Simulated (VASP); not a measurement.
HfTaN3:

```
Hf Ta N
1.0
     5.57808    0.00000    0.00000
    -2.78904    4.83076    0.00000
     0.00000    0.00000    5.02953
Hf Ta N
2 2 6
Direct
  0.00000 0.00000 0.00000
  0.00000 0.00000 0.50000
  0.66667 0.33333 0.25000
  0.33333 0.66667 0.75000
  0.15980 0.31960 0.25000
  0.84020 0.15980 0.75000
  0.68040 0.84020 0.25000
  0.84020 0.68040 0.75000
  0.15980 0.84020 0.25000
  0.31960 0.15980 0.75000
```

The cell was built by a generator and needn't be a form met in nature.

```yaml
Program: VASP 6.6.1
Task: relaxation of cell and atoms
Functional: PBE
Potentials_or_basis: VASP PAW PBE potentials, release 64 (Hf_pv, Ta_pv, N)
Cutoff: 520 eV
k_mesh: 3 × 3 × 3
Occupations: gaussian, width 0.15 eV
Spin: no spin polarisation
```

At the start: pressure 9.5 GPa; volume 13.55 Å³/atom.

Q: Where does the relaxation end?

A: Over 14 steps the energy falls by 779.3 meV/atom and the volume is 11.96 Å³/atom (-11.8 %); space group P6_3/mmc (No. 194, to 0.05 Å).

Step by step:
| step | energy change (eV) | largest force (eV/Å) | pressure (GPa) | volume (Å³) |
| --- | --- | --- | --- | --- |
| 1 | 0.0000 | 5.9070 | 9.50 | 135.53 |
| 2 | -1.1603 | 2.4209 | -30.39 | 150.84 |
| 3 | -3.1053 | 0.4030 | -18.41 | 143.24 |
| 4 | -5.3371 | 0.1562 | 2.05 | 118.45 |
| 5 | -5.3441 | 0.1946 | 3.37 | 117.35 |
| 6 | -5.8473 | 0.5984 | 2.19 | 117.53 |
| 7 | -6.4163 | 0.9086 | 0.90 | 117.37 |
| 8 | -7.1455 | 1.4095 | 1.93 | 115.87 |
| 9 | -7.6959 | 0.6855 | 1.34 | 117.73 |
| 10 | -7.7335 | 0.5588 | 0.98 | 118.04 |
| 11 | -7.7725 | 0.2994 | 0.88 | 118.64 |
| 12 | -7.7747 | 0.2169 | 0.67 | 118.83 |
| 13 | -7.7910 | 0.0944 | 0.22 | 119.38 |
| 14 | -7.7926 | 0.0552 | 0.04 | 119.56 |

Final structure:
```
Hf Ta N
1.0
     4.49643    0.00000    0.00000
    -2.24822    3.89402    0.00000
     0.00000    0.00000    6.82867
Hf Ta N
2 2 6
Direct
  0.00000 0.00000 0.00000
  0.00000 0.00000 0.50000
  0.66667 0.33333 0.25000
  0.33333 0.66667 0.75000
  0.17867 0.35735 0.25000
  0.82133 0.17867 0.75000
  0.64266 0.82133 0.25000
  0.82133 0.64266 0.75000
  0.17867 0.82133 0.25000
  0.35735 0.17867 0.75000
```

Caveat: the k mesh is coarse (spacing up to 0.43 Å⁻¹), so the values aren't converged.

The PBE cell relaxation behind this (10 atoms in its input) took 1.8 min of wall time on 2 MPI ranks of Intel Xeon 6975P-C (Granite Rapids). The command was `mpirun -np 2 vasp_std > vasp.out`. The host was shared, so the time is rough.
